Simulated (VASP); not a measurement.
Write the native input for VASP 6.6.1 that does the following.

| Property | Result |
| --- | --- |
| Task | single point |
| Functional | PBE |
| Dispersion | D3(BJ) |
| Potentials or basis | VASP PAW PBE potentials, release 64 (Pd, S) |
| Cutoff | 520 eV |
| k mesh | 6 × 6 × 1 |
| Occupations | gaussian, width 0.1 eV |
| Spin | no spin polarisation |
| Dipole correction | yes |
| Further INCAR settings | ALGO = Normal; EDIFF = 1e-06; NBANDS = 18 |

The structure of PdS2 lies in POSCAR:

```
PdS2
1.0
    3.3191534400      0.0000000000      0.0000000000
   -1.6595767200      2.8744711981      0.0000000000
    0.0000000000      0.0000000000     32.0000000000
Pd S
1 2
Direct
    0.0000000000      0.0000000000      0.5000000000
    0.3333333333      0.6666666667      0.5439871360
    0.6666666667      0.3333333333      0.4560128640
```

The cell was built by a generator and needn't be a form met in nature.

These files were run (other wordings do the same):

INCAR

```
SYSTEM = PdS2
PREC     = Accurate       ! precision mode
ENCUT    = 520            ! plane-wave cutoff, eV
EDIFF    = 1E-6           ! SCF threshold, eV
ISMEAR   = 0              ! smearing method
SIGMA    = 0.1            ! smearing width, eV
LREAL    = .False.        ! projectors in reciprocal space
LASPH    = .True.         ! aspherical terms in the spheres
NELM     = 100            ! most SCF steps
ALGO     = Normal         ! electronic algorithm
ISIF     = 2              ! what is computed and relaxed
LWAVE    = .False.        ! write WAVECAR
LCHARG   = .False.        ! write CHGCAR
LDIPOL   = .True.       
IDIPOL   = 3            
DIPOL    = 0.5 0.5 0.500
GGA      = PE             ! functional
IVDW     = 12             ! dispersion correction
NBANDS   = 18             ! bands
```

KPOINTS

```
Automatic mesh
0
Gamma
  6 6 1
  0 0 0
```

Potentials or basis: VASP PAW PBE potentials, release 64 (Pd, S).

Run with:

```bash
$ cat potpaw_PBE.64/Pd/POTCAR potpaw_PBE.64/S/POTCAR > POTCAR
$ mpirun -np 1 vasp_std > vasp.out
```

It gave:

```yaml
Largest_force: 0.385 eV/Å
Band_gap_on_the_k_mesh: 0.86 eV, indirect (least direct gap 1.12 eV)
Dispersion_energy_per_atom: -0.287 eV
```

It took 78 s on 1 thread of Intel(R) Xeon(R) Platinum 8488C (Sapphire Rapids), with other jobs on the host, peak memory 0.46 GiB.
